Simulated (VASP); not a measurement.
# HfCo3B2 in VASP: single point with r2SCAN

Aim: the single point of HfCo3B2 with r2SCAN.

Everything below comes from runs of VASP 6.6.1. Logs are shortened: lines on timing, memory, paths and dates and some standing lists are left out, and cuts for length are marked.

## (1) The cell of the first run

The typed cell holds 6 atoms: a = 5.025 Å, b = 5.025 Å, c = 3.144 Å, α = 90.00°, β = 90.00°, γ = 60.00°.

## (2) Single point, r2SCAN

Input file POSCAR:

```
HfCo3B2
1.0
    2.5123970000      4.3515990000      0.0000000000
   -2.5123970000      4.3515990000      0.0000000000
    0.0000000000      0.0000000000      3.1442420000
Hf Co B
1 3 2
Direct
    0.0000000000      0.0000000000      0.0000000000
    0.5000000000      0.5000000000      0.5000000000
    0.5000000000      0.0000000000      0.5000000000
    0.0000000000      0.5000000000      0.5000000000
    0.3333000000      0.3334000000      0.0000000000
    0.6666000000      0.6667000000      0.0000000000
```

Input file INCAR.step1:

```
SYSTEM = HfCo3B2
ALGO     = Normal         ! electronic algorithm
EDIFF    = 1E-4           ! SCF threshold, eV
ENCUT    = 520            ! plane-wave cutoff, eV
GGA      = PE             ! functional
ISMEAR   = -1             ! smearing method
LASPH    = .True.         ! aspherical terms in the spheres
LCHARG   = .False.        ! write CHGCAR
LREAL    = .False.        ! projectors in reciprocal space
LWAVE    = .True.         ! write WAVECAR
NBANDS   = 30             ! bands
NELM     = 80             ! most SCF steps
PREC     = Accurate       ! precision mode
SIGMA    = 0.1            ! smearing width, eV
```

Input file INCAR.step2:

```
SYSTEM = HfCo3B2
ALGO     = Normal         ! electronic algorithm
EDIFF    = 1E-6           ! SCF threshold, eV
ENCUT    = 520            ! plane-wave cutoff, eV
ISIF     = 2              ! what is computed and relaxed
ISMEAR   = -1             ! smearing method
ISTART   = 1            
LASPH    = .True.         ! aspherical terms in the spheres
LCHARG   = .False.        ! write CHGCAR
LMIXTAU  = .True.       
LREAL    = .False.        ! projectors in reciprocal space
LWAVE    = .False.        ! write WAVECAR
METAGGA  = R2SCAN         ! meta-GGA
NBANDS   = 30             ! bands
NELM     = 80             ! most SCF steps
PREC     = Accurate       ! precision mode
SIGMA    = 0.1            ! smearing width, eV
```

Input file KPOINTS:

```
k-points
0
Gamma
  8 8 11
  0 0 0
```

Potentials or basis: VASP PAW PBE potentials, release 64 (Hf_pv, Co, B).

Command:

```
$ cat potpaw_PBE.64/Hf_pv/POTCAR potpaw_PBE.64/Co/POTCAR potpaw_PBE.64/B/POTCAR > POTCAR
$ cp INCAR.step1 INCAR
$ mpirun -np 1 vasp_std > vasp.out
$ cp INCAR.step2 INCAR
$ mpirun -np 1 vasp_std > vasp.out
```

OUTCAR:

```text
SYSTEM = HfCo3B2
   EDIFF = 1E-6
   ENCUT = 520
   ISIF = 2
   ISMEAR = -1
   ISTART = 1
   LASPH = .True.
   LREAL = .False.
   METAGGA = R2SCAN
   NELM = 80
   PREC = Accurate

 ion  position               nearest neighbor table
   1  0.000  0.000  0.000-   6 2.90   5 2.90   6 2.90   5 2.90   6 2.90   5 2.90   3 2.96   4 2.96
                             4 2.96   3 2.96   4 2.96   3 2.96   4 2.96   3 2.96   2 2.96   2 2.96
   2  0.500  0.500  0.500-   5 2.14   6 2.14   5 2.14   6 2.14   3 2.51   4 2.51   3 2.51   4 2.51
                             1 2.96   1 2.96   1 2.96   1 2.96
   3  0.500  0.000  0.500-   6 2.14   6 2.14   5 2.14   5 2.14   2 2.51   2 2.51   4 2.51   4 2.51
                             1 2.96   1 2.96   1 2.96   1 2.96
   4  0.000  0.500  0.500-   5 2.14   5 2.14   6 2.14   6 2.14   2 2.51   2 2.51   3 2.51   3 2.51
                             1 2.96   1 2.96   1 2.96   1 2.96
   5  0.333  0.333  0.000-   2 2.14   2 2.14   4 2.14   4 2.14   3 2.14   3 2.14   1 2.90   1 2.90
                             1 2.90
   6  0.667  0.667  0.000-   2 2.14   2 2.14   3 2.14   3 2.14   4 2.14   4 2.14   1 2.90   1 2.90
                             1 2.90

  LATTYP: Found a hexagonal cell.
 ALAT       =     5.0247937811
 C/A-ratio  =     0.6257454807

  Lattice vectors:

 A1 = (   2.5123970000,  -4.3515990000,   0.0000000000)
 A2 = (   2.5123970000,   4.3515990000,   0.0000000000)
 A3 = (   0.0000000000,   0.0000000000,   3.1442420000)

Analysis of symmetry for initial positions (statically):
=====================================================================
 Subroutine PRICEL returns:
 Original cell was already a primitive cell.

 Routine SETGRP: Setting up the symmetry group for a
 hexagonal supercell.

 Subroutine GETGRP returns: Found  4 space group operations
 (whereof  4 operations were pure point group operations)
 out of a pool of 24 trial point group operations.

The static configuration has the point symmetry C_2v.

Analysis of symmetry for dynamics (positions and initial velocities):
=====================================================================
 Subroutine PRICEL returns:
 Original cell was already a primitive cell.

 Routine SETGRP: Setting up the symmetry group for a
 hexagonal supercell.

 Subroutine GETGRP returns: Found  4 space group operations
 (whereof  4 operations were pure point group operations)
 out of a pool of 24 trial point group operations.

The dynamic configuration has the point symmetry C_2v.

 Subroutine INISYM returns: Found  4 space group operations
 (whereof  4 operations are pure point group operations),
 and found     1 'primitive' translations

----------------------------------------------------------------------------------------

                                     Primitive cell

  volume of cell :      68.7516

  direct lattice vectors                    reciprocal lattice vectors
     2.512397000  4.351599000  0.000000000     0.199013134  0.114900293  0.000000000
    -2.512397000  4.351599000  0.000000000    -0.199013134  0.114900293  0.000000000
     0.000000000  0.000000000  3.144242000     0.000000000  0.000000000  0.318041677

  length of vectors
     5.024793781  5.024793781  3.144242000     0.229800576  0.229800576  0.318041677

  position of ions in fractional coordinates (direct lattice)
     0.000000000  0.000000000  0.000000000
     0.500000000  0.500000000  0.500000000
     0.500000000  0.000000000  0.500000000
     0.000000000  0.500000000  0.500000000
     0.333300000  0.333400000  0.000000000
     0.666600000  0.666700000  0.000000000

  ion indices of the primitive-cell ions
   primitive index   ion index
                 1           1
                 2           2
                 3           3
                 4           4
                 5           5
                 6           6

----------------------------------------------------------------------------------------

 KPOINTS: k-points

Automatic generation of k-mesh.
 Grid dimensions read from file:
 generate k-points for:    8    8   11

 Generating k-lattice:

  Cartesian coordinates                     Fractional coordinates (reciprocal lattice)
     0.024876642  0.014362537  0.000000000     0.125000000  0.000000000  0.000000000
    -0.024876642  0.014362537  0.000000000     0.000000000  0.125000000  0.000000000
     0.000000000  0.000000000  0.028912880     0.000000000  0.000000000  0.090909091

  Length of vectors
     0.028725072  0.028725072  0.028912880

  Shift w.r.t. Gamma in fractional coordinates (k-lattice)
     0.000000000  0.000000000  0.000000000

 Subroutine IBZKPT returns following result:
 ===========================================

 Found    126 irreducible k-points:

 Following reciprocal coordinates:
            Coordinates               Weight
  0.000000  0.000000  0.000000      1.000000
  0.125000  0.000000  0.000000      4.000000
  0.125000  0.125000  0.000000      2.000000
  0.250000  0.000000  0.000000      4.000000
  0.250000  0.250000  0.000000      2.000000
  0.375000  0.000000  0.000000      4.000000
[... 16 lines left out ...]
  0.125000  0.000000  0.090909      8.000000
  0.125000  0.125000  0.090909      4.000000
 [... further k-points ...]
   k-points           NKPTS =    126   k-points in BZ     NKDIM =    126   number of bands    NBANDS=     30
   number of dos      NEDOS =    301   number of ions     NIONS =      6
   total plane-waves  NPLWV =  38400
   dimension x,y,z NGX =    40 NGY =   40 NGZ =   24
   dimension x,y,z NGXF=    80 NGYF=   80 NGZF=   48
   ions per type =               1   3   2
   NGX,Y,Z   is equivalent  to a cutoff of  13.23, 13.23, 12.69 a.u.
   NGXF,Y,Z  is equivalent  to a cutoff of  26.47, 26.47, 25.38 a.u.
 SYSTEM =  HfCo3B2
   PREC   = accura    normal or accurate (medium, high low for compatibility)
   ISTART =      1    job   : 0-new  1-cont  2-samecut
   ICHARG =      0    charge: 1-file 2-atom 10-const
   ISPIN  =      1    spin polarized calculation?
   LNONCOLLINEAR =      F non collinear calculations
   LSORBIT =      F    spin-orbit coupling
   LASPH  =      T    aspherical Exc in radial PAW
   ENCUT  =  520.0 eV  38.22 Ry    6.18 a.u.   9.34  9.34  5.85*2*pi/ulx,y,z
   NELM   =     80;   NELMIN=  2; NELMDL=  0     # of ELM steps
   EDIFF  = 0.1E-05   stopping-criterion for ELM
   LREAL  =      F    real-space projection
   EDIFFG = 0.1E-04   stopping-criterion for IOM
   NSW    =      0    number of steps for IOM
   IBRION =     -1    ionic relax: 0-MD 1-quasi-New 2-CG
   NFREE  =      0    steps in history (QN), initial steepest desc. (CG)
   ISIF   =      2    stress and relaxation
   ISYM   =      2    0-nonsym 1-usesym 2-fastsym
   POTIM  = 0.5000    time-step for ionic-motion
   TEBEG  =    0.0;   TEEND  =   0.0 temperature during run
   PSTRESS=    0.0 pullay stress
   NELECT =      43.0000    total number of electrons
   NUPDOWN=      -1.0000    fix difference up-down
   EMIN   =  10.00;   EMAX   =-10.00  energy-range for DOS
   EFERMI =   0.00;   METHOD = LEGACY
   ISMEAR =    -1;   SIGMA  =   0.10  broadening in eV -4-tet -1-fermi 0-gaus
   EFERMI_NEDOS =   21; number of points for ismear=-14 and -15
   IALGO  =     38    algorithm
   IMIX   =      4    mixing-type and parameters
     AMIX     =   0.40;   BMIX     =  1.00
     AMIX_MAG =   1.60;   BMIX_MAG =  1.00
  volume/ion in A,a.u.               =      11.46        77.33
  Fermi-wavevector in a.u.,A,eV,Ry     =   1.400028  2.645669 26.668473  1.960077
  Thomas-Fermi vector in A             =   2.523029
   LORBIT       =      0    0 simple, 1 ext, 2 COOP (PROOUT), +10 PAW based schemes
   METAGGA = R2SCAN    functional components
   LHFCALC =     F    Hartree Fock is set to
   AEXX    =    0.0000 exact exchange contribution
   IVDW    =     0    specifies the selected vdW correction
   LEPSILON=     F    determine dielectric tensor
   LRPA    =     F    only Hartree local field effects (RPA)
 non-spin polarized calculation
  energy-cutoff  :      520.00
  volume of cell :       68.75
 maximum number of plane-waves:      1878
 NGX is ok and might be reduce to    40
   NGX = 19   NGY = 19   NGZ = 11

 number of electron      43.0000010 magnetization

 Free energy of the ion-electron system (eV)
  ---------------------------------------------------
  ext. energy  EPLUGINS =         0.00000000
  ---------------------------------------------------
  free energy    TOTEN  =      -101.74441469 eV

  energy without entropy =     -101.65551138  energy(sigma->0) =     -101.69996304

 E-fermi :   7.6670     XC(G=0): -13.5510

 val. band max:        7.6513210132   @ k =   0.3750   0.3750   0.4545
 cond. band min:       7.6722156590   @ k =  -0.1250   0.2500   0.3636
 fundamental gap:      0.0208946459
 Fermi energy:         7.6669919949

 k-point     1 :       0.0000    0.0000    0.0000
  band No.  band energies     occupation
      1     -24.7187      2.00000
      2     -24.7187      2.00000
      3     -24.4933      2.00000
      4      -3.8243      2.00000
      5       1.4536      2.00000
      6       1.9334      2.00000
[... 22 lines left out ...]
     29      13.5687      0.00000
     30      13.5734      0.00000

 k-point     2 :       0.1250    0.0000    0.0000
  band No.  band energies     occupation
      1     -24.7198      2.00000
      2     -24.7190      2.00000
      3     -24.4934      2.00000
      4      -3.6980      2.00000
      5       0.7109      2.00000
      6       1.9905      2.00000
[... 22 lines left out ...]
     29      13.4541      0.00000
     30      13.5033      0.00000

 k-point     3 :       0.1250    0.1250    0.0000
  band No.  band energies     occupation
      1     -24.7198      2.00000
      2     -24.7190      2.00000
      3     -24.4934      2.00000
      4      -3.6980      2.00000
      5       0.7107      2.00000
      6       1.9908      2.00000
[... 682 lines left out ...]
     29      13.4374      0.00000
     30      13.4946      0.00000

 k-point    24 :       0.1250    0.1250    0.0909
  band No.  band energies     occupation
      1     -24.7160      2.00000
      2     -24.7152      2.00000
      3     -24.5296      2.00000
      4      -3.5712      2.00000
      5       0.7202      2.00000
      6       2.1156      2.00000
[... 22 lines left out ...]
     29      13.4374      0.00000
     30      13.4950      0.00000

 [... further k-points ...]

------------------------ aborting loop because EDIFF is reached ----------------------------------------

  FORCE on cell =-STRESS in cart. coord.  units (eV):
  Direction    XX          YY          ZZ          XY          YZ          ZX
  --------------------------------------------------------------------------------------
  -------------------------------------------------------------------------------------
  Total      -11.8286579    -11.8278130    -11.6367253      0.0000000      0.0000000      0.0000000
  in kB     -275.6531504   -275.6334600   -271.1803824      0.0000000      0.0000000      0.0000000
  external PRESSURE =    -274.1556643 kB  Pullay stress =       0.0000000 kB

 VOLUME and BASIS-vectors are now :
 -----------------------------------------------------------------------------
  energy-cutoff  :      520.00
  volume of cell :       68.75
      direct lattice vectors                 reciprocal lattice vectors
     2.512397000  4.351599000  0.000000000     0.199013134  0.114900293  0.000000000
    -2.512397000  4.351599000  0.000000000    -0.199013134  0.114900293  0.000000000
     0.000000000  0.000000000  3.144242000     0.000000000  0.000000000  0.318041677

 POSITION                                       TOTAL-FORCE (eV/Angst)
 -----------------------------------------------------------------------------------
      0.00000      0.00000      0.00000        -0.000131      0.000000      0.000000
      0.00000      4.35160      1.57212        -0.000256      0.000000      0.000000
      1.25620      2.17580      1.57212        -0.000459      0.000118      0.000000
     -1.25620      2.17580      1.57212        -0.000459     -0.000118      0.000000
     -0.00025      2.90121      0.00000         0.000652     -0.000933      0.000000
     -0.00025      5.80199      0.00000         0.000652      0.000933      0.000000
 -----------------------------------------------------------------------------------
    total drift:                                0.000003      0.000000     -0.000000

  FREE ENERGIE OF THE ION-ELECTRON SYSTEM (eV)
  ---------------------------------------------------
  free  energy   TOTEN  =      -101.7444146937 eV

  energy  without entropy=     -101.6555113820  energy(sigma->0) =     -101.69996304
```

Wall time 10 min (1 thread of Intel Xeon Platinum 8559C (Emerald Rapids), shared host); peak memory 0.39 GiB.

Results:

* Free energy: -101.7444 eV
* Pressure: -27.4 GPa
* Band gap on the k mesh: zero (an odd number of electrons rules out a gap without spin polarisation)

Stress tensor (GPa, compression positive):
```
-27.57   0.00   0.00
  0.00 -27.56   0.00
  0.00   0.00 -27.12
```

Levels at points of the mesh, in eV from the Fermi level:
```csv
k point,band 18,band 19,band 20,band 21,band 22,band 23,band 24,band 25
"(0.00, 0.00, 0.00)",-0.94,-0.75,-0.75,-0.63,0.47,0.62,0.81,1.33
"(0.50, 0.00, 0.00)",-1.49,-1.26,-0.78,-0.68,0.17,0.99,1.11,2.28
"(0.50, 0.50, 0.00)",-1.49,-1.26,-0.78,-0.68,0.17,0.99,1.11,2.28
```

Caveat: the cell stands under tension; the PAW data sets were made with another functional, which shifts forces and pressure a little; spin-orbit coupling is left out, which moves the levels of the heavy elements; the run has no spin polarisation.
